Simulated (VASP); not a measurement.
# CeSiRh2 (P1) in VASP: single point with PBE

Aim: the single point of CeSiRh2 with PBE.

Program: VASP 6.6.1. These are calculated values, not measurements. Logs are shortened: lines on timing, memory, paths and dates and some standing lists are left out, and cuts for length are marked.

### 1 The structure

The typed cell holds 8 atoms: a = 4.138 Å, b = 9.049 Å, c = 4.130 Å, α = 89.15°, β = 91.15°, γ = 75.98°.

The cell was built by a generator and needn't be a form met in nature.

### 2 Single point, PBE, collinear spin, twin_end start

INCAR

```
ALGO = Normal
EDIFF = 1E-7
ENCUT = 520
GGA = PE
ISIF = 2
ISMEAR = -1
ISPIN = 2
LASPH = T
LCHARG = F
LMAXMIX = 6
LORBIT = 11
LREAL = F
LWAVE = F
MAGMOM = 0 0 0.02 0.02 -0.06 -0.05 0.59 0.53
NBANDS = 60
NELM = 150
PREC = Accurate
SIGMA = 0.0251
```

KPOINTS

```
Automatic mesh
0
Gamma
  5 2 4
  0.5 0 0.5
```

POSCAR

```
CeSiRh2
1.0
    4.1375140000     -0.0287160000      0.0415830000
    2.1317490000     -8.7940280000     -0.0688630000
   -0.0418530000     -0.0411360000     -4.1294050000
Si Rh Ce
2 4 2
Direct
    0.3320860000      0.3905220000      0.7237940000
    0.7009320000      0.6467930000      0.3078070000
    0.7052930000      0.5000750000      0.7111380000
    0.2245730000      0.4749960000      0.2519700000
    0.4659990000      0.1041370000      0.7233350000
    0.5848840000      0.9104410000      0.2992320000
    0.1639390000      0.7993050000      0.7720070000
    0.8882130000      0.1680450000      0.2591930000
```

Potentials or basis: VASP PAW PBE potentials, release 64 (Si, Rh_pv, Ce).

The run is started by

```console
cat potpaw_PBE.64/Si/POTCAR potpaw_PBE.64/Rh_pv/POTCAR potpaw_PBE.64/Ce/POTCAR > POTCAR
mpirun -np 1 vasp_std > vasp.out
```

OUTCAR:

```text
EDIFF = 1E-7
   ENCUT = 520
   GGA = PE
   ISIF = 2
   ISMEAR = -1
   ISPIN = 2
   LASPH = T
   LORBIT = 11
   LREAL = F
   NELM = 150
   PREC = Accurate

 ion  position               nearest neighbor table
   1  0.332  0.391  0.724-   3 2.03   4 2.08   4 2.34   5 2.52   3 2.54
   2  0.701  0.647  0.308-   3 2.11   6 2.32   4 2.36   4 2.80   3 2.81   7 3.05   7 3.16
   3  0.705  0.500  0.711-   1 2.03   2 2.11   1 2.54   4 2.77   2 2.81   4 2.86   4 3.04   4 3.06
                             7 3.08
   4  0.225  0.475  0.252-   1 2.08   1 2.34   2 2.36   3 2.77   2 2.80   3 2.86   3 3.04   3 3.06

   5  0.466  0.104  0.723-   6 2.47   1 2.52   8 2.77   6 2.90   8 2.94   8 2.97   8 3.24
   6  0.585  0.910  0.299-   2 2.32   5 2.47   5 2.90   8 2.91   7 2.96   7 3.02   7 3.09   8 3.24
                             7 3.26
   7  0.164  0.799  0.772-   6 2.96   6 3.02   2 3.05   3 3.08   6 3.09   2 3.16   6 3.26
   8  0.888  0.168  0.259-   5 2.77   6 2.91   5 2.94   5 2.97   6 3.24   5 3.24

  LATTYP: Found a triclinic cell.
 ALAT       =     8.9925516963
 B/A-ratio  =     1.0062749145
 C/A-ratio  =     0.4592491774
 COS(alpha) =     0.0149019061
 COS(beta)  =     0.0242501538
 COS(gamma) =     0.8948158180

  Lattice vectors:

 A1 = (   2.0057650000,   8.7653120000,   0.1104460000)
 A2 = (  -2.1317490000,   8.7940280000,   0.0688630000)
 A3 = (   0.0418530000,   0.0411360000,   4.1294050000)

Analysis of symmetry for initial positions (statically):
=====================================================================
 Subroutine PRICEL returns:
 Original cell was already a primitive cell.

 Routine SETGRP: Setting up the symmetry group for a
 triclinic supercell.

 Subroutine GETGRP returns: Found  1 space group operations
 (whereof  1 operations were pure point group operations)
 out of a pool of  2 trial point group operations.

The static configuration has the point symmetry C_1 .

Analysis of symmetry for dynamics (positions and initial velocities):
=====================================================================
 Subroutine PRICEL returns:
 Original cell was already a primitive cell.

 Routine SETGRP: Setting up the symmetry group for a
 triclinic supercell.

 Subroutine GETGRP returns: Found  1 space group operations
 (whereof  1 operations were pure point group operations)
 out of a pool of  2 trial point group operations.

The dynamic configuration has the point symmetry C_1 .

Analysis of structural, dynamic, and magnetic symmetry:
=====================================================================
 Subroutine PRICEL returns:
 Original cell was already a primitive cell.

 Routine SETGRP: Setting up the symmetry group for a
 triclinic supercell.

 Subroutine GETGRP returns: Found  1 space group operations
 (whereof  1 operations were pure point group operations)
 out of a pool of  2 trial point group operations.

The overall configuration has the point symmetry C_1 .

 Subroutine INISYM returns: Found  1 space group operations
 (whereof  1 operations are pure point group operations),
 and found     1 'primitive' translations

----------------------------------------------------------------------------------------

                                     Primitive cell

  volume of cell :     149.9666

  direct lattice vectors                    reciprocal lattice vectors
     4.137514000 -0.028716000  0.041583000     0.242129094  0.058717999 -0.003038998
     2.131749000 -8.794028000 -0.068863000    -0.000802116 -0.113916924  0.001142939
    -0.041853000 -0.041136000 -4.129405000     0.002451610  0.002490996 -0.242215301

  length of vectors
     4.137822598  9.048979190  4.129821969     0.249165682  0.113925481  0.242240516

  position of ions in fractional coordinates (direct lattice)
     0.332086000  0.390522000  0.723794000
     0.700932000  0.646793000  0.307807000
     0.705293000  0.500075000  0.711138000
     0.224573000  0.474996000  0.251970000
     0.465999000  0.104137000  0.723335000
     0.584884000  0.910441000  0.299232000
     0.163939000  0.799305000  0.772007000
     0.888213000  0.168045000  0.259193000

[... 67 lines left out ...]
 SYSTEM =  unknown system
   PREC   = accura    normal or accurate (medium, high low for compatibility)
   ISTART =      0    job   : 0-new  1-cont  2-samecut
   ICHARG =      2    charge: 1-file 2-atom 10-const
   ISPIN  =      2    spin polarized calculation?
   LNONCOLLINEAR =      F non collinear calculations
   LSORBIT =      F    spin-orbit coupling
   LASPH  =      T    aspherical Exc in radial PAW
   ENCUT  =  520.0 eV  38.22 Ry    6.18 a.u.   7.69 16.83  7.68*2*pi/ulx,y,z
   NELM   =    150;   NELMIN=  2; NELMDL= -5     # of ELM steps
   EDIFF  = 0.1E-06   stopping-criterion for ELM
   LREAL  =      F    real-space projection
   EDIFFG = 0.1E-05   stopping-criterion for IOM
   NSW    =      0    number of steps for IOM
   IBRION =     -1    ionic relax: 0-MD 1-quasi-New 2-CG
   NFREE  =      0    steps in history (QN), initial steepest desc. (CG)
   ISIF   =      2    stress and relaxation
   ISYM   =      2    0-nonsym 1-usesym 2-fastsym
   POTIM  = 0.5000    time-step for ionic-motion
   TEBEG  =    0.0;   TEEND  =   0.0 temperature during run
   PSTRESS=    0.0 pullay stress
   NELECT =      92.0000    total number of electrons
   NUPDOWN=      -1.0000    fix difference up-down
   EMIN   =  10.00;   EMAX   =-10.00  energy-range for DOS
   EFERMI =   0.00;   METHOD = LEGACY
   ISMEAR =    -1;   SIGMA  =   0.03  broadening in eV -4-tet -1-fermi 0-gaus
   EFERMI_NEDOS =   21; number of points for ismear=-14 and -15
   IALGO  =     38    algorithm
   IMIX   =      4    mixing-type and parameters
     AMIX     =   0.40;   BMIX     =  1.00
     AMIX_MAG =   1.60;   BMIX_MAG =  1.00
  volume/ion in A,a.u.               =      18.75       126.50
  Fermi-wavevector in a.u.,A,eV,Ry     =   1.391039  2.628682 26.327128  1.934989
  Thomas-Fermi vector in A             =   2.514916
   LORBIT       =     11    0 simple, 1 ext, 2 COOP (PROOUT), +10 PAW based schemes
   GGA     = PE    functional components
   LHFCALC =     F    Hartree Fock is set to
   AEXX    =    0.0000 exact exchange contribution
   IVDW    =     0    specifies the selected vdW correction
   LEPSILON=     F    determine dielectric tensor
   LRPA    =     F    only Hartree local field effects (RPA)
 spin polarized calculation
  energy-cutoff  :      520.00
  volume of cell :      149.97
 maximum number of plane-waves:      4055
 NGX is ok and might be reduce to    32
   NGX = 15   NGY = 33   NGZ = 15

 number of electron      92.0000004 magnetization      -0.0003000

 number of electron      92.0000004 magnetization       0.0000934

 Free energy of the ion-electron system (eV)
  ---------------------------------------------------
  ext. energy  EPLUGINS =         0.00000000
  ---------------------------------------------------
  free energy    TOTEN  =       -56.46432105 eV

  energy without entropy =      -56.43684842  energy(sigma->0) =      -56.45058473

 E-fermi :   9.2904     XC(G=0): -11.7254

 val. band max:        9.2901765566   @ k =   0.5000  -0.0000   0.3750
 cond. band min:       9.2959891218   @ k =  -0.3000  -0.0000   0.3750
 fundamental gap:      0.0058125653
 Fermi energy:         9.2903599461

 spin component 1

 k-point     1 :       0.1000    0.0000    0.1250
  band No.  band energies     occupation
      1     -37.8158      1.00000
      2     -37.6266      1.00000
      3     -37.4819      1.00000
      4     -37.2894      1.00000
      5     -37.2166      1.00000
      6     -37.1800      1.00000
[... 1209 lines left out ...]
     57       9.7880      0.00000
     58       9.8837      0.00000
 Fermi energy:         9.2903599461

 spin component 2

 k-point     1 :       0.1000    0.0000    0.1250
  band No.  band energies     occupation
      1     -37.8158      1.00000
      2     -37.6266      1.00000
      3     -37.4819      1.00000
      4     -37.2893      1.00000
      5     -37.2166      1.00000
      6     -37.1802      1.00000
[... 1209 lines left out ...]
     57       9.7878      0.00000
     58       9.8831      0.00000
 [bands above 58 left out]

------------------------ aborting loop because EDIFF is reached ----------------------------------------

  FORCE on cell =-STRESS in cart. coord.  units (eV):
  Direction    XX          YY          ZZ          XY          YZ          ZX
  --------------------------------------------------------------------------------------
  -------------------------------------------------------------------------------------
  Total        3.6373568      6.9273327      9.9952536     -2.4711425     -4.4630875      0.2454742
  in kB       38.8599302     74.0085958    106.7849219    -26.4006061    -47.6816765      2.6225388
  external PRESSURE =      73.2178160 kB  Pullay stress =       0.0000000 kB

 VOLUME and BASIS-vectors are now :
 -----------------------------------------------------------------------------
  energy-cutoff  :      520.00
  volume of cell :      149.97
      direct lattice vectors                 reciprocal lattice vectors
     4.137514000 -0.028716000  0.041583000     0.242129094  0.058717999 -0.003038998
     2.131749000 -8.794028000 -0.068863000    -0.000802116 -0.113916924  0.001142939
    -0.041853000 -0.041136000 -4.129405000     0.002451610  0.002490996 -0.242215301

 POSITION                                       TOTAL-FORCE (eV/Angst)
 -----------------------------------------------------------------------------------
      2.17621     -3.47357     -3.00192        -4.501812      5.386263     -3.138902
      4.26603     -5.72071     -1.28645         0.111968     -1.176148      3.572253
      3.95443     -4.44718     -2.94169         4.808699     -0.530816     -3.931619
      1.93120     -4.19394     -1.06386         0.007350     -2.405988      3.749338
      2.11980     -0.95892     -2.97474        -0.177872     -1.278156     -1.565755
      4.34827     -8.03555     -1.27402        -0.234228      0.878220      1.278933
      2.34991     -7.06558     -3.23616        -0.605371     -0.053585     -0.328946
      4.02238     -1.51396     -1.04495         0.591265     -0.819790      0.364698
 -----------------------------------------------------------------------------------
    total drift:                               -0.000414     -0.000026      0.000210

  FREE ENERGIE OF THE ION-ELECTRON SYSTEM (eV)
  ---------------------------------------------------
  free  energy   TOTEN  =       -56.4643210475 eV

  energy  without entropy=      -56.4368484194  energy(sigma->0) =      -56.45058473

 total charge

# of ion       s       p       d       f       tot
--------------------------------------------------
    1        0.802   0.973   0.000   0.000   1.774
    2        0.786   0.891   0.000   0.000   1.677
    3        0.436   6.340   7.456   0.000  14.232
    4        0.402   6.310   7.382   0.000  14.094
    5        0.473   6.167   7.278   0.000  13.918
    6        0.478   6.212   7.278   0.000  13.968
    7        2.050   5.707   0.814   1.006   9.577
    8        2.061   5.686   0.866   1.021   9.635
--------------------------------------------------
tot          7.488  38.285  31.075   2.027  78.875

 magnetization (x)

# of ion       s       p       d       f       tot
--------------------------------------------------
    1        0.000  -0.000   0.000   0.000   0.000
    2       -0.000   0.000   0.000   0.000  -0.000
    3       -0.000   0.000  -0.000   0.000  -0.000
    4       -0.000   0.000   0.000   0.000   0.000
    5        0.000  -0.000   0.000   0.000   0.000
    6       -0.000   0.000  -0.000   0.000  -0.000
    7        0.000   0.000   0.000   0.003   0.003
    8       -0.000  -0.000  -0.000  -0.003  -0.003
--------------------------------------------------
tot         -0.000  -0.000  -0.000   0.000   0.000
```

It took 23 min on 1 thread of Intel Xeon 6975P-C (Granite Rapids), shared host; peak memory 0.49 GiB.

Results:

```
Free energy                                           : -56.4643 eV
Pressure                                              : 7.3 GPa
Largest force                                         : 7.690 eV/Å
Band gap on the k mesh                                : none (metal or under the smearing width)
Net moment                                            : 0.00 μB per cell
Valence electrons inside the program's atomic spheres : Si 1.77, 1.68; Rh 14.23, 14.09, 13.92, 13.97; Ce 9.58, 9.63
```

Forces in eV/Å, atoms in the order of the input:
```
Si  -4.502  5.386 -3.139
Si   0.112 -1.176  3.572
Rh   4.809 -0.531 -3.932
Rh   0.007 -2.406  3.749
Rh  -0.178 -1.278 -1.566
Rh  -0.234  0.878  1.279
Ce  -0.605 -0.054 -0.329
Ce   0.591 -0.820  0.365
```

Caveat: the k mesh is coarse (spacing up to 0.38 Å⁻¹), so the values aren't converged; the magnetic or orbital state may not be the lowest; spin-orbit coupling is left out, which moves the levels of the heavy elements; without U or exact exchange the f levels are misplaced, which can shift volumes; forces of over 1 eV/Å show positions far from the minimum, so gaps and moduli don't describe the material at rest.
